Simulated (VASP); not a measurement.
Relaxed, unreconstructed slabs of Rh (fcc). Level of theory: PBE GGA, VASP's PBE PAW potentials (set 64) (plane waves; VASP).

Slab and bulk use different k-meshes, so the surface energy is good to a few per cent at best.

Problem. Order the faces (111) [7 atoms], (100) [6 atoms], (110) [12 atoms] by computed surface energy, lowest first, and say whether any two are too close to call.

Solution. (111) [7 atoms] (2.03 J/m²), (100) [6 atoms] (2.32 J/m²), (110) [12 atoms] (2.38 J/m²). (111) is clearly the lowest, but (100) and (110) differ by no more than the few per cent of numerical error, so their order isn't settled.

Problem. And what are their work functions?

Solution. (111) [7 atoms] 5.17 eV, (100) [6 atoms] 5.09 eV, (110) [12 atoms] 4.55 eV.

Runs of the series that failed, ran out of time, didn't relax or are held back are left out, and each face is given by its thickest slab.

The cell is a thin slab with vacuum, built from Rh (fcc).
